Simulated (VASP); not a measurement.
Write the native input for VASP 6.6.1 that does the following.

| Item | Value |
| --- | --- |
| Task | relaxation of cell and atoms |
| Functional | PBE |
| Potentials or basis | VASP PAW PBE potentials, release 64 (Ga_d, P, Si) |
| Cutoff | 600 eV |
| k mesh | 6 × 4 × 2 |
| Occupations | gaussian, width 0.05 eV |
| Spin | no spin polarisation |
| Further INCAR settings | ALGO = Normal; EDIFF = 1e-06; IBRION = 2; EDIFFG = -0.02; NSW = 40; ISIF = 3 |

The structure of GaSi2P (an interface model) lies in POSCAR:

```
GaSi2P
1.0
    3.8520799298      0.0000000000      0.0000000000
    0.0000000000      5.4476636800      0.0000000000
    0.0000000000      0.0000000000     15.4083304734
Ga P Si
4 4 8
Direct
    0.0000000000      0.0000000000      0.0000000000
    0.5000000000      0.5000000000      0.1251999677
    0.0000000000      0.0000000000      0.2503999354
    0.5000000000      0.5000000000      0.3755999031
    0.0000000000      0.2500000000      0.1251999677
    0.5000000000      0.7500000000      0.0000000000
    0.0000000000      0.2500000000      0.3755999031
    0.5000000000      0.7500000000      0.2503999354
    0.0000000000      0.0000000000      0.5007998708
    0.5000000000      0.5000000000      0.6255999031
    0.0000000000      0.2500000000      0.6255999031
    0.5000000000      0.7500000000      0.5007998708
    0.0000000000      0.0000000000      0.7503999354
    0.5000000000      0.5000000000      0.8751999677
    0.0000000000      0.2500000000      0.8751999677
    0.5000000000      0.7500000000      0.7503999354
```

The input as run:

INCAR

```
SYSTEM = GaSi2P
PREC = Accurate
ENCUT = 600
EDIFF = 1E-6
ISMEAR = 0
SIGMA = 0.05
LREAL = .False.
LASPH = .True.
NELM = 100
ALGO = Normal
ISIF = 3
LWAVE = .False.
LCHARG = .False.
GGA = PE
IBRION = 2
NSW = 40
EDIFFG = -0.02
LATTICE_CONSTRAINTS = .FALSE. .FALSE. .TRUE.
KPAR = 8
```

KPOINTS

```
Automatic mesh
0
Gamma
  6 4 2
  0 0 0
```

Potentials or basis: VASP PAW PBE potentials, release 64 (Ga_d, P, Si).

Run with:

```bash
$ cat potpaw_PBE.64/Ga_d/POTCAR potpaw_PBE.64/P/POTCAR potpaw_PBE.64/Si/POTCAR > POTCAR
$ mpirun -np 8 vasp_std > vasp.out
```

It gave:

- Relaxed volume: 20.43 Å³/atom
- Relaxed cell: a = 3.852 Å, b = 5.448 Å, c = 15.575 Å, α = 90.00°, β = 90.00°, γ = 90.00°
- Space group after relaxing (to 0.05 Å): Pmn2_1 (No. 31)
- Energy gained by relaxing: 10.9 meV/atom
- Ionic steps: 19
- Pressure after relaxing: 0.9 GPa
- Largest force after relaxing: 0.015 eV/Å
- Band gap on the k mesh: 0.90 eV, indirect (least direct gap 0.93 eV)

It took 25 min on 8 MPI ranks on Intel(R) Xeon(R) Platinum 8559C (Emerald Rapids) (shared host), peak memory 0.81 GiB a rank.
